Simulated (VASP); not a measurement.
Consider the following.

```
SrTe
1.0
    4.75466     0.00000     0.00000
    0.00000     4.75466     0.00000
    0.00000     0.00000    28.59262
Sr Te
4 4
Direct
  0.00000   0.50000   0.32362
  0.50000   0.00000   0.44121
  0.00000   0.50000   0.55879
  0.50000   0.00000   0.67638
  0.00000   0.50000   0.44121
  0.50000   0.00000   0.32362
  0.00000   0.50000   0.67638
  0.50000   0.00000   0.55879
```

The numbers are results of PBE GGA, VASP's PBE PAW potentials (set 64) (plane waves; VASP), not measurements. Settings: PREC = Normal, EDIFF = 1E-5, 400 eV cut-off, 4×4×1 Γ-centred mesh, Gaussian smearing of 0.050 eV, potentials Sr_sv Te.

Problem. The ions are relaxed. What does this cell relax into?

Solution. 
```
SrTe
1.0
    4.75466     0.00000     0.00000
    0.00000     4.75466     0.00000
    0.00000     0.00000    28.59262
Sr Te
4 4
Direct
  0.00000   0.50000   0.32738
  0.50000   0.00000   0.43961
  0.00000   0.50000   0.56039
  0.50000   0.00000   0.67262
  0.00000   0.50000   0.44223
  0.50000   0.00000   0.32106
  0.00000   0.50000   0.67894
  0.50000   0.00000   0.55777
```

Problem. How much energy does the relaxation gain?

Solution. The energy (σ→0) changes by -6.7 meV/atom, in 6 ionic steps.

The cell is a thin slab with vacuum, built from SrTe (rock salt): (100) face.
